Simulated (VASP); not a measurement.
A convergence study with VASP on Tl (space group no. 194 when undisturbed): a few settings are varied, all else stays as given below, so the limit is that of these other settings. One atom is moved off its site, so that forces are finite.

```xyz
2
Lattice="1.7248 -2.9875 0.0000 1.7248 2.9875 0.0000 0.0000 0.0000 5.5034" Properties=species:S:1:pos:R:3 pbc="T T T"
Tl     1.7248     0.9958     1.4259
Tl     1.7248    -0.9958     4.1276
```

All values below come from PBE GGA, VASP's PBE PAW potentials (set 64) (plane waves; VASP 6.6.1). The last row used: 300 eV cut-off, 21×21×11 Γ-centred mesh, tetrahedra with Blöchl corrections, potentials Tl_d.

| setting | E (eV/atom) | pressure (GPa) | largest force (eV/Å) | irreducible k-points |
|---|---|---|---|---|
| 5×5×3 mesh | -2.1879 | 3.22 | 0.170 | 12 |
| 6×6×3 mesh | -2.1884 | 3.13 | 0.155 | 17 |
| 7×7×4 mesh | -2.1927 | 3.00 | 0.108 | 28 |
| 9×9×5 mesh | -2.1958 | 3.17 | 0.172 | 50 |
| 11×11×6 mesh | -2.1995 | 3.07 | 0.148 | 84 |
| 13×13×7 mesh | -2.1973 | 3.07 | 0.162 | 126 |
| 17×17×9 mesh | -2.1978 | 3.05 | 0.165 | 261 |
| 21×21×11 mesh | ___ | ___ | 0.165 | 473 |

Question: Complete the blanks.

Answer: 
- 21×21×11 mesh, E (eV/atom): -2.1984
- 21×21×11 mesh, pressure (GPa): 3.03

Left out are rungs that failed or repeat a setting and relaxations that didn't move; long series are thinned to 24 rows.

The structure is a typed Tl crystal (space group no. 194). The cell was not relaxed at this level, it is distorted from the ideal structure.
